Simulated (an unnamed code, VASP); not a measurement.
# BAs: VASP beside the unnamed code, part 2 of 3

Aim: how closely do two programs agree when they are given the same cell, functional and k mesh? The cell is taken from a series of runs on this material, whose earlier steps may have relaxed, scaled, displaced or heated it; both programs get it as it stands.

VASP 6.6.1 and the unnamed code.

So far: The starting structure; the unnamed code: zone-centre phonons, PBE, pair 1.

## Step 3: VASP: zone-centre phonons, PBE, pair 1

Level of this step: PBE; plane waves and PAW (B, As) (VASP).

The same cell, functional and mesh now go to VASP, with its own data sets.

Lines of VASP's logs that name or quote its potential files are left out.

Contents of INCAR:

```
SYSTEM = BAs
PREC = Accurate
ENCUT = 500
EDIFF = 1E-08
NELM = 120
ISMEAR = 0
SIGMA = 0.01
LREAL = .FALSE.
ALGO = Normal
GGA = PE
NBANDS = 10
LORBIT = 11
LWAVE = .FALSE.
LCHARG = .FALSE.
ISIF = 2
IBRION = 8
LASPH = .TRUE.
GGA_COMPAT = .FALSE.
EFERMI = MIDGAP
NELMDL = -8
KPAR = 2
```

Contents of POSCAR:

```
BAs
1.0
    3.3844683208      0.0000000000      0.0000000000
   -1.6922341604      2.9603458995      0.0000000000
    0.0000000000      0.0000000000     23.8000000000
B As
1 1
Direct
    0.3337270233      0.6674540466      0.4201680672
    0.6662729767      0.3325459534      0.4201680672
```

Contents of KPOINTS:

```
Automatic mesh
0
Gamma
9 9 1
0 0 0
```

The projector-augmented-wave data sets are B and As (PBE family, release 64).

The run is started by

```console
$ mpirun -np 2 vasp_std
```

Numbers of over 12 decimals in the logs are rounded to 6 here.

What it wrote:

```text
[banner, memory and clock lines left out]
running    2 mpi-ranks, on    1 nodes
 distrk:  each k-point on    1 cores,    2 groups
 distr:  one band on    1 cores,    1 groups

 POSCAR found type information on POSCAR B As
 POSCAR found :  2 types and       2 ions
 LDA part: xc-table for (Slater+PW92), standard interpolation
 POSCAR, INCAR and KPOINTS ok, starting setup
 FFT: planning ... GRIDC
 FFT: planning ... GRID_SOFT
 FFT: planning ... GRID
 WAVECAR not read
 entering main loop
       N       E                     dE             d eps       ncg     rms          rms(c)
DAV:   1     0.499651497087E+02    0.49965E+02   -0.23462E+03   500   0.493E+02
DAV:   2    -0.631740634788E+01   -0.56283E+02   -0.49615E+02   730   0.845E+01
DAV:   3    -0.112281680582E+02   -0.49108E+01   -0.49027E+01   732   0.370E+01
DAV:   4    -0.112853084276E+02   -0.57140E-01   -0.57129E-01   794   0.435E+00
DAV:   5    -0.112856166346E+02   -0.30821E-03   -0.30819E-03   728   0.251E-01
DAV:   6    -0.112856217633E+02   -0.51287E-05   -0.51286E-05   762   0.238E-02
DAV:   7    -0.112856217739E+02   -0.10635E-07   -0.10642E-07   766   0.117E-03
DAV:   8    -0.112856217742E+02   -0.25932E-09   -0.21794E-09   824   0.112E-04    0.482E+00
DAV:   9    -0.107321972773E+02    0.55342E+00   -0.27914E+00   618   0.586E+00    0.235E+00
DAV:  10    -0.106649858592E+02    0.67211E-01   -0.12464E-01   728   0.191E+00    0.110E+00
DAV:  11    -0.106410554474E+02    0.23930E-01   -0.57245E-02   670   0.113E+00    0.191E-01
DAV:  12    -0.106402526879E+02    0.80276E-03   -0.14127E-03   822   0.190E-01    0.125E-01
DAV:  13    -0.106387584170E+02    0.14943E-02   -0.95643E-04   752   0.161E-01    0.558E-02
DAV:  14    -0.106387381939E+02    0.20223E-04   -0.53367E-05   664   0.330E-02    0.440E-02
[...]
DAV:  19    -0.106398910379E+02   -0.45122E-04   -0.28146E-06   706   0.662E-03    0.644E-03
DAV:  20    -0.106399247526E+02   -0.33715E-04   -0.29263E-06   620   0.620E-03    0.279E-03
DAV:  21    -0.106399335988E+02   -0.88462E-05   -0.33509E-07   688   0.224E-03    0.191E-03
DAV:  22    -0.106399376003E+02   -0.40015E-05   -0.13619E-07   610   0.125E-03    0.218E-04
DAV:  23    -0.106399385243E+02   -0.92404E-06   -0.13482E-08   656   0.401E-04    0.316E-04
DAV:  24    -0.106399388030E+02   -0.27867E-06   -0.30749E-09   570   0.189E-04    0.698E-05
DAV:  25    -0.106399388523E+02   -0.49333E-07   -0.25821E-10   662   0.665E-05    0.140E-05
DAV:  26    -0.106399388593E+02   -0.70007E-08    0.38569E-11   552   0.257E-05
   1 F= -.10639939E+02 E0= -.10639939E+02  d E =0.000000E+00
 Linear response reoptimize wavefunctions to high precision
DAV:   1    -0.106399388609E+02   -0.15299E-08    0.66561E-11   596   0.136E-05
DAV:   2    -0.106399388608E+02    0.14552E-10    0.86698E-11   702   0.109E-06
 Linear response DOF=           6
 Linear response progress:
  Degree of freedom:   1/  6
       N       E                     dE             d eps       ncg     rms          rms(c)
RMM:   1    -0.445207659263E-01   -0.44521E-01    0.17124E-02  1726   0.115E+00
RMM:   2    -0.423328587002E-01    0.21879E-02   -0.16340E-03  1412   0.245E-01    0.110E-01
RMM:   3    -0.423525227095E-01   -0.19664E-04   -0.27087E-04  1305   0.882E-02    0.593E-02
RMM:   4    -0.426500864175E-01   -0.29756E-03   -0.25509E-04  1305   0.825E-02    0.784E-03
RMM:   5    -0.426069716431E-01    0.43115E-04   -0.47035E-06  1382   0.139E-02    0.118E-03
RMM:   6    -0.426051153662E-01    0.18563E-05   -0.11173E-07  1455   0.217E-03    0.392E-04
RMM:   7    -0.426037758129E-01    0.13396E-05   -0.54373E-09  1540   0.550E-04    0.963E-05
RMM:   8    -0.426045388488E-01   -0.76304E-06   -0.10528E-09  1595   0.199E-04    0.192E-05
RMM:   9    -0.426044734630E-01    0.65386E-07   -0.27013E-10  1590   0.566E-05    0.351E-06
RMM:  10    -0.426045035356E-01   -0.30073E-07    0.10745E-09  1691   0.158E-05    0.217E-06
RMM:  11    -0.426044924673E-01    0.11068E-07    0.24200E-09  1555   0.115E-05    0.463E-07
RMM:  12    -0.426044972490E-01   -0.47817E-08    0.58271E-09  1598   0.813E-06    0.133E-07
 first order change of Fermi-energy  -0.95441E-04
 force on displaced ion       1 direction 1 : -22.277   0.034   0.000
 Linear response progress:
  Degree of freedom:   2/  6
       N       E                     dE             d eps       ncg     rms          rms(c)
RMM:   1    -0.441808819855E-01   -0.44181E-01    0.19346E-02  1048   0.115E+00
RMM:   2    -0.422454513383E-01    0.19354E-02   -0.17234E-03   876   0.249E-01    0.111E-01
RMM:   3    -0.422587648851E-01   -0.13314E-04   -0.27735E-04   783   0.888E-02    0.593E-02
RMM:   4    -0.425540234946E-01   -0.29526E-03   -0.26618E-04   805   0.835E-02    0.783E-03
RMM:   5    -0.425080154004E-01    0.46008E-04   -0.50173E-06   862   0.141E-02    0.120E-03
RMM:   6    -0.425068341079E-01    0.11813E-05   -0.13667E-07   904   0.222E-03    0.414E-04
RMM:   7    -0.425054143131E-01    0.14198E-05   -0.16218E-08   951   0.597E-04    0.112E-04
RMM:   8    -0.425062045783E-01   -0.79027E-06   -0.37587E-09   990   0.223E-04    0.260E-05
RMM:   9    -0.425060248432E-01    0.17974E-06   -0.48625E-11   962   0.662E-05    0.966E-06
RMM:  10    -0.425061026494E-01   -0.77806E-07    0.27316E-11   985   0.314E-05    0.521E-06
RMM:  11    -0.425060488236E-01    0.53826E-07   -0.84397E-11  1043   0.287E-05    0.450E-06
RMM:  12    -0.425060871206E-01   -0.38297E-07    0.91781E-10  1067   0.187E-05    0.216E-06
RMM:  13    -0.425060862339E-01    0.88670E-09   -0.40014E-09  1074   0.168E-05    0.676E-07
 first order change of Fermi-energy  -0.16615E-01
 force on displaced ion       1 direction 2 :  -0.000 -21.941   0.000
 Linear response progress:
  Degree of freedom:   3/  6
       N       E                     dE             d eps       ncg     rms          rms(c)
RMM:   1    -0.462665014439E-01   -0.46267E-01    0.14686E-02   917   0.102E+00
RMM:   2    -0.464952502210E-01   -0.22875E-03   -0.69911E-04   868   0.140E-01    0.116E-01
RMM:   3    -0.464546756182E-01    0.40575E-04   -0.25539E-04   933   0.788E-02    0.601E-02
RMM:   4    -0.466389119914E-01   -0.18424E-03   -0.15780E-04   931   0.625E-02    0.114E-02
RMM:   5    -0.465569031220E-01    0.82009E-04   -0.11481E-05   945   0.168E-02    0.224E-03
RMM:   6    -0.465444997098E-01    0.12403E-04   -0.37638E-07   930   0.320E-03    0.599E-04
RMM:   7    -0.465367537716E-01    0.77459E-05   -0.34347E-08   936   0.105E-03    0.130E-04
RMM:   8    -0.465375309437E-01   -0.77717E-06   -0.69828E-09  1027   0.386E-04    0.576E-05
RMM:   9    -0.465370763077E-01    0.45464E-06   -0.95675E-10   990   0.112E-04    0.352E-05
RMM:  10    -0.465373499652E-01   -0.27366E-06   -0.74214E-09  1071   0.207E-04    0.167E-05
RMM:  11    -0.465374381214E-01   -0.88156E-07   -0.48105E-10  1072   0.573E-05    0.700E-06
RMM:  12    -0.465374435679E-01   -0.54464E-08   -0.72913E-11  1035   0.251E-05    0.372E-06
 first order change of Fermi-energy  -0.20401E-04
 force on displaced ion       1 direction 3 :  -0.000  -0.000  -1.180
 Linear response progress:
  Degree of freedom:   4/  6
       N       E                     dE             d eps       ncg     rms          rms(c)
RMM:   1    -0.404352427768E-01   -0.40435E-01    0.50255E-02  1755   0.121E+00
RMM:   2    -0.393755319260E-01    0.10597E-02   -0.16942E-03  1437   0.268E-01    0.116E-01
RMM:   3    -0.394044200026E-01   -0.28888E-04   -0.79366E-05  1307   0.550E-02    0.677E-02
RMM:   4    -0.396339162552E-01   -0.22950E-03   -0.57631E-05  1411   0.468E-02    0.504E-03
RMM:   5    -0.396143249200E-01    0.19591E-04   -0.15642E-06  1472   0.778E-03    0.189E-03
RMM:   6    -0.396086166495E-01    0.57083E-05   -0.23267E-08  1472   0.228E-03    0.622E-04
RMM:   7    -0.396115667428E-01   -0.29501E-05   -0.39233E-08  1498   0.794E-04    0.161E-04
RMM:   8    -0.396113524609E-01    0.21428E-06   -0.79705E-09  1565   0.243E-04    0.292E-05
RMM:   9    -0.396113455578E-01    0.69031E-08   -0.54971E-10  1634   0.487E-05    0.754E-06
 first order change of Fermi-energy   0.10737E-04
 force on displaced ion       2 direction 1 : -22.278   0.045   0.000
 Linear response progress:
  Degree of freedom:   5/  6
       N       E                     dE             d eps       ncg     rms          rms(c)
RMM:   1    -0.400151530414E-01   -0.40015E-01    0.56625E-02  1071   0.121E+00
RMM:   2    -0.395493636332E-01    0.46579E-03   -0.17068E-03   883   0.267E-01    0.117E-01
RMM:   3    -0.395776422497E-01   -0.28279E-04   -0.88128E-05   792   0.559E-02    0.681E-02
RMM:   4    -0.398080432854E-01   -0.23040E-03   -0.58794E-05   864   0.472E-02    0.516E-03
RMM:   5    -0.397926639537E-01    0.15379E-04   -0.17157E-06   922   0.742E-03    0.241E-03
RMM:   6    -0.397824637160E-01    0.10200E-04   -0.37260E-07   895   0.297E-03    0.567E-04
RMM:   7    -0.397855844353E-01   -0.31207E-05   -0.20208E-08   971   0.762E-04    0.220E-04
RMM:   8    -0.397855558855E-01    0.28550E-07    0.79380E-09   963   0.321E-04    0.439E-05
RMM:   9    -0.397856287917E-01   -0.72906E-07    0.17586E-09  1023   0.461E-05    0.199E-05
RMM:  10    -0.397856730332E-01   -0.44242E-07   -0.11706E-11   965   0.421E-05    0.549E-06
RMM:  11    -0.397857281310E-01   -0.55098E-07    0.16433E-09  1046   0.178E-05    0.491E-06
RMM:  12    -0.397857418728E-01   -0.13742E-07    0.37486E-09  1052   0.247E-05    0.207E-06
RMM:  13    -0.397857152378E-01    0.26635E-07    0.12145E-09  1073   0.141E-05    0.144E-06
RMM:  14    -0.397857054867E-01    0.97511E-08   -0.46684E-09  1052   0.110E-05    0.513E-07
 first order change of Fermi-energy   0.16648E-01
 force on displaced ion       2 direction 2 :   0.000 -21.952   0.000
 Linear response progress:
  Degree of freedom:   6/  6
       N       E                     dE             d eps       ncg     rms          rms(c)
RMM:   1    -0.713062319728E-01   -0.71306E-01    0.65743E-02   946   0.112E+00
RMM:   2    -0.719228623221E-01   -0.61663E-03   -0.10442E-03   851   0.183E-01    0.449E-02
RMM:   3    -0.720204842865E-01   -0.97622E-04   -0.77312E-05   927   0.426E-02    0.279E-02
RMM:   4    -0.721117117337E-01   -0.91227E-04   -0.18368E-05   944   0.246E-02    0.416E-03
RMM:   5    -0.721013417385E-01    0.10370E-04   -0.20238E-06   952   0.645E-03    0.134E-03
RMM:   6    -0.721032414736E-01   -0.18997E-05   -0.23518E-07   941   0.232E-03    0.588E-04
RMM:   7    -0.721106088342E-01   -0.73674E-05   -0.14826E-07   959   0.177E-03    0.247E-04
RMM:   8    -0.721122081599E-01   -0.15993E-05   -0.29186E-08   979   0.501E-04    0.149E-04
RMM:   9    -0.721142577514E-01   -0.20496E-05   -0.42387E-08  1032   0.505E-04    0.891E-05
RMM:  10    -0.721149660754E-01   -0.70832E-06   -0.31442E-08  1051   0.400E-04    0.311E-05
RMM:  11    -0.721147767066E-01    0.18937E-06   -0.55929E-09  1081   0.170E-04    0.134E-05
RMM:  12    -0.721147012462E-01    0.75460E-07   -0.23240E-09  1087   0.107E-04    0.118E-05
RMM:  13    -0.721147898137E-01   -0.88567E-07   -0.66194E-10  1086   0.706E-05    0.297E-06
RMM:  14    -0.721148309012E-01   -0.41088E-07    0.24315E-10  1079   0.246E-05    0.245E-06
RMM:  15    -0.721148049672E-01    0.25934E-07    0.67797E-10  1057   0.260E-05    0.139E-06
RMM:  16    -0.721148055244E-01   -0.55719E-09    0.15145E-09  1041   0.151E-05    0.546E-07
 first order change of Fermi-energy   0.82637E-04
 force on displaced ion       2 direction 3 :  -0.000   0.000  -1.180
 Linear response finished
```

Parts of OUTCAR (step 3):

```text
ion  position               nearest neighbor table
   1  0.334  0.667  0.420-   2 1.96   2 1.96   2 1.97
   2  0.666  0.333  0.420-   1 1.96   1 1.96   1 1.97

  LATTYP: Found a base centered orthorhombic cell.
 ALAT       =     3.3844683208
 B/A-ratio  =     1.7493713156
 C/A-ratio  =     7.0321237323

 Subroutine GETGRP returns: Found  4 space group operations
 (whereof  2 operations were pure point group operations)

The static configuration has the point symmetry C_1h.
 The point group associated with its full space group is C_2v.

 Found     25 irreducible k-points:

   k-points           NKPTS =     25   k-points in BZ     NKDIM =     25   number of bands    NBANDS=     10

   dimension x,y,z NGX =    28 NGY =   28 NGZ =  180
   dimension x,y,z NGXF=    56 NGYF=   56 NGZF=  360

   ENCUT  =  500.0 eV  36.75 Ry    6.06 a.u.   6.17  6.22 43.39*2*pi/ulx,y,z

   NELECT =       8.0000    total number of electrons

 k-points in reciprocal lattice and weights: Automatic mesh
   0.00000000  0.00000000  0.00000000       0.012
   0.11111111  0.00000000  0.00000000       0.049
   0.22222222  0.00000000  0.00000000       0.049
   0.33333333  0.00000000  0.00000000       0.049
   0.44444444  0.00000000  0.00000000       0.049
   0.00000000  0.11111111  0.00000000       0.025
   0.11111111  0.11111111  0.00000000       0.049
   0.22222222  0.11111111  0.00000000       0.049
   0.33333333  0.11111111  0.00000000       0.049
[...]
0.00000000  0.44444444  0.00000000       0.025
   0.11111111  0.44444444  0.00000000       0.025

 average (electrostatic) potential at core
       1 -36.8703       2 -58.2777

  Total       -0.0245992     -0.5860529     -0.0048696      0.0000000      0.0000000      0.0000000
  in kB       -0.1652807     -3.9376541     -0.0327183      0.0000000      0.0000000      0.0000000
  external PRESSURE =      -1.3785511 kB  Pullay stress =       0.0000000 kB

  energy-cutoff  :      500.00
  volume of cell :      238.46
      direct lattice vectors                 reciprocal lattice vectors
     3.384468321  0.000000000  0.000000000     0.295467384  0.168899182  0.000000000
    -1.692234160  2.960345900  0.000000000     0.000000000  0.337798363  0.000000000
     0.000000000  0.000000000 23.800000000     0.000000000  0.000000000  0.042016807

 POSITION                                       TOTAL-FORCE (eV/Angst)
 -----------------------------------------------------------------------------------
      0.00000      1.97589     10.00000         0.000000      0.002317      0.000000
      1.69223      0.98445     10.00000         0.000000     -0.002317      0.000000
 -----------------------------------------------------------------------------------
    total drift:                               -0.000000     -0.000023     -0.000003

 Eigenvectors and eigenvalues of the dynamical matrix
 ----------------------------------------------------

   1 f  =   24.005754 THz   150.832604 2PiTHz  800.745776 cm-1    99.279778 meV
             X         Y         Z           dx          dy          dz
      0.000000  1.975895 10.000000     0.934824    0.000000    0.000000
      1.692234  0.984451 10.000000    -0.355111    0.000000    0.000000

   2 f  =   23.824841 THz   149.695891 2PiTHz  794.711155 cm-1    98.531581 meV
             X         Y         Z           dx          dy          dz
      0.000000  1.975895 10.000000    -0.000000    0.934795    0.000000
      1.692234  0.984451 10.000000    -0.000000   -0.355187    0.000000

   3 f  =    5.524478 THz    34.711319 2PiTHz  184.276750 cm-1    22.847395 meV
             X         Y         Z           dx          dy          dz
      0.000000  1.975895 10.000000     0.000000    0.000000    0.934787
      1.692234  0.984451 10.000000     0.000000    0.000000   -0.355209

   4 f/i=    0.000114 THz     0.000715 2PiTHz    0.003798 cm-1     0.000471 meV
             X         Y         Z           dx          dy          dz
      0.000000  1.975895 10.000000    -0.355111    0.000000    0.000000
      1.692234  0.984451 10.000000    -0.934824    0.000000    0.000000

   5 f/i=    0.000604 THz     0.003797 2PiTHz    0.020158 cm-1     0.002499 meV
             X         Y         Z           dx          dy          dz
      0.000000  1.975895 10.000000     0.000000    0.000000   -0.355209
      1.692234  0.984451 10.000000     0.000000    0.000000   -0.934787

   6 f/i=    0.002047 THz     0.012865 2PiTHz    0.068297 cm-1     0.008468 meV
             X         Y         Z           dx          dy          dz
      0.000000  1.975895 10.000000     0.000000    0.355187    0.000000
      1.692234  0.984451 10.000000     0.000000    0.934795    0.000000

 ELASTIC MODULI CONTR FROM IONIC RELAXATION (kBar)
 Direction    XX          YY          ZZ          XY          YZ          ZX
 --------------------------------------------------------------------------------
 XX         -34.5411     31.2854     -0.0089      0.0000      0.0000      0.0000
 YY          31.2854    -28.3366      0.0081     -0.0000      0.0000      0.0000
 ZZ          -0.0089      0.0081     -0.0000      0.0000      0.0000      0.0000
 XY           0.0000     -0.0000      0.0000    -34.2996      0.0000      0.0000
 YZ           0.0000      0.0000      0.0000      0.0000     -0.0001      0.0000
 ZX           0.0000      0.0000      0.0000      0.0000      0.0000      0.0000
 --------------------------------------------------------------------------------
```

## Step 4: Side by side

Known differences besides the potentials themselves: fixed occupations in the unnamed code, narrow Gaussian smearing in VASP; the unnamed code cuts the interaction across the vacuum, VASP repeats the sheet without a dipole correction; the data sets hold 18 valence electrons in the unnamed code (on its PAW soft_1 files) and 8 in VASP; the cutoff is 420 eV in the unnamed code and 500 eV in VASP. Total energies have different zeros and are not compared.

Compared:

```tsv
quantity	unnamed code	VASP	difference
optical mode 1 (cm⁻¹)	189.0	184.3	+2.56 %
optical mode 2 (cm⁻¹)	787.0	794.7	-0.97 %
optical mode 3 (cm⁻¹)	793.0	800.7	-0.97 %
```

Modes are paired by rising frequency, not by their patterns, so a pair may set unlike modes beside each other; they are those without the splitting of longitudinal modes. Where the cell holds vacuum, a pressure given here is an average over it and none of the material.

(Continued in part 3 of 3.)

[Lines on the potential files, build, host, timing and source positions are cut from VASP's logs without a mark.]

[Logs are printed without paths, hosts, clocks, repeated set-up lines and the standing remarks that a program may print on its own settings, such as how far it seeks lower states.]

[Hosts, paths, dates, database ids (printed as entryN), source tags and the programs' standing remarks are cut or masked in the printed files.]

[VASP runs that did not converge can be left out without a line of their own.]
